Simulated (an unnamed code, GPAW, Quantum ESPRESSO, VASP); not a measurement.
Code comparison for ZrCu₅ (P1, 6 atoms in the cell)

Self-consistent single point, at a second geometry (lattice scaled by 0.98). First geometry:

```
ZrCu5
1.0
    0.00000     3.41154     3.41154
    3.41154     0.00000     3.41154
    3.41154     3.41154     0.00000
Zr Cu
1 5
Direct
  0.01972   0.99637   0.98865
  0.74205   0.74923   0.74974
  0.34411   0.90222   0.37304
  0.39316   0.37103   0.38328
  0.85256   0.38853   0.38503
  0.39840   0.34262   0.87026
```

Shared settings, as the unnamed code writes them: kpoints.mp_grid.grid = 4 4 4; scf.occupations.method = gaussian; scf.occupations.width = 0.0037 Ry. Potentials and cutoffs stand in the table.

```tsv
code	model	ΔF from the first geometry (meV/atom)	pressure (GPa)	largest force (eV/Å)	cutoff
VASP	LDA (PZ), VASP's LDA PAW potentials (set 64)	-0.1	2.30	1.724	300 eV
GPAW	LDA (Perdew-Wang 92), GPAW PAW datasets LDA (gpaw-data 1.0.1)	-0.3	4.52	1.783	800 eV
unnamed code	LDA (PW92), PAW files made with PBE	-4.9	4.21	1.721	30.9 Ry
Quantum ESPRESSO	LDA (PZ), PSlibrary PAW (LDA) pseudopotentials	-3.5	4.09	1.751	55 Ry
```

For VASP (by 2.8 GPa), GPAW (by 0.7 GPa) and Quantum ESPRESSO (by 0.4 GPa) the energy change implies a higher mean pressure, against the two pressures, than for the other programs: a sign of finite-basis (Pulay) stress.

Size of the force on each atom (eV/Å): Sizes of forces hide their directions.

```csv
code,Zr1,Cu2,Cu3,Cu4,Cu5,Cu6
VASP,0.806,0.279,1.700,1.724,1.693,1.634
GPAW,0.771,0.271,1.720,1.783,1.752,1.668
unnamed code,0.770,0.261,1.702,1.721,1.682,1.635
Quantum ESPRESSO,0.776,0.265,1.720,1.751,1.712,1.657
```

On the unnamed code's run: spin polarisation is off.

The spread over the programs that give each value: ΔF from the first geometry within 4.8 meV/atom; pressure within 2.22 GPa; largest force within 0.062 eV/Å.

The unnamed code's pressure is given at a fixed set of plane waves, as the other plane-wave codes print theirs; with its correction for the finite basis it is 4.30 GPa. The same LDA comes in different parametrisations, which differ slightly. In the pressure, VASP (by 1.85) lies more than 1 GPa from the median of the plane-wave programs.

The shared mesh is coarse (it stands for a supercell whose shortest vector is 19 Å), so the values are not converged in it.

VASP's run is marked for a possible Pulay error in its stress at this cutoff; no cutoff test was made.

The starting cell comes from a database of computed structures (which also holds hypothetical and non-ambient phases and stackings), without a prior relaxation at this level. Its atoms were displaced at random from the sites of space group no. 216. For this run, on top of that: lattice scaled by 0.98.

Left out of this page: ABINIT, FLEUR and SIESTA (not drawn, or without a comparable value).

Keys are those of the unnamed code.
